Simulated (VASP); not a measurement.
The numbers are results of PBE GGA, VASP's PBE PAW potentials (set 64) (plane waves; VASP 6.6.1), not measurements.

The input files of a VASP run:

### POSCAR
```
CdS
4.1153610
  0.0000000000   0.7071068613   0.7071068613
  0.7071068613   0.0000000000   0.7071068613
  0.7071068613   0.7071068613   0.0000000000
Cd S
1 1
Direct
  0.0000000000   0.0000000000   0.0000000000
  0.2500000000   0.2500000000   0.2500000000
```

INCAR:
```
# general
SYSTEM   =  CdS
PREC     =  Normal
ENCUT    =  500   # plane-wave cut-off (eV)
LREAL    =  .FALSE.
LASPH    =  .TRUE.
NBANDS   =  128

# electronic loop
EDIFF    =  1E-8   # SCF stop (eV)
NELM     =  1
ALGO     =  Exact

# smearing
ISMEAR   =  0
SIGMA    =  0.01   # width (eV)

# functional
GGA      =  PE

# output
LWAVE    =  .TRUE.
LCHARG   =  .FALSE.

# other
LOPTICS  =  .TRUE.
```

**KPOINTS**
```
Automatic mesh
0
Gamma
6 6 6
0 0 0
```

POTCAR, in this order: Cd_sv_GW S_GW (PBE.64 set). Program: vasp_std. Read from the step before: WAVECAR.

The run wrote:

File OSZICAR:
```
       N       E                     dE             d eps       ncg     rms          rms(c)
DIA:   1    -0.618263133855E+01   -0.61826E+01    0.00000E+00     0   0.000E+00
   1 F= -.61826313E+01 E0= -.61826313E+01  d E =0.000000E+00
 imaginary and real dielectric function
```

### OUTCAR
```


 plasma frequency squared (from intraband transitions) (eV^2)
  --------------------------------------------------------------------------------------
       0.000       0.000       0.000
       0.000       0.000       0.000
       0.000       0.000       0.000

 plasma frequency squared (from interband transitions, int dw w eps(2)(w)) (eV^2)
  --------------------------------------------------------------------------------------
     611.753       0.000      -0.000       0.000       0.000      -0.000
      -0.000      -0.000     611.753       0.000       0.000       0.000
       0.000       0.000       0.000      -0.000     611.753       0.000
```
(Selected blocks of OUTCAR.)

### OUTCAR
```
 val. band max:        2.9364953188   @ k =   0.0000   0.0000   0.0000

 cond. band min:       4.0920537599   @ k =   0.0000   0.0000   0.0000



 k-point     1 :       0.0000    0.0000    0.0000
  band No.  band energies     occupation
      1     -98.3958      2.00000
      2     -59.4679      2.00000
      3     -59.4679      2.00000
      4     -59.4679      2.00000
      5      -9.4720      2.00000
      6      -4.8123      2.00000
      7      -4.8123      2.00000
      8      -4.8123      2.00000
      9      -4.3230      2.00000
     10      -4.3230      2.00000
     11       2.9365      2.00000
     12       2.9365      2.00000
     13       2.9365      2.00000
     14       4.0921      0.00000
     15       9.4663      0.00000
     16       9.4663      0.00000
     17       9.4663      0.00000
     18      14.3245      0.00000
     19      14.3245      0.00000
     20      14.4179      0.00000
     21      16.2376      0.00000
     22      16.2376      0.00000
     23      16.2376      0.00000
     24      18.5334      0.00000
     25      25.6888      0.00000
     26      25.6888      0.00000
     27      25.6888      0.00000
     28      27.6409      0.00000
     29      27.6409      0.00000
     30      27.6409      0.00000
     31      29.1966      0.00000
     32      29.1966      0.00000
     33      29.1966      0.00000
     34      29.3662      0.00000
     35      29.3662      0.00000
     36      36.7024      0.00000
     37      38.3164      0.00000
     38      38.3164      0.00000
     39      38.4936      0.00000
     40      38.4936      0.00000
     41      38.4936      0.00000
     42      38.7670      0.00000
     43      42.5285      0.00000
     44      42.5285      0.00000
     45      42.5285      0.00000
     46      42.7798      0.00000
     47      42.7798      0.00000
     48      42.7798      0.00000
     49      43.6176      0.00000
     50      43.6176      0.00000
     51      43.6176      0.00000
     52      45.3167      0.00000
...
```

This step diagonalises the Hamiltonian once, starting from the orbitals of the step before, to obtain many empty bands. It does not iterate to self-consistency itself, so its total energy is only as good as those orbitals.

The compound is CdS in the zinc blende structure, a metastable form; wurtzite is the usual one. The cell was not relaxed at this level.
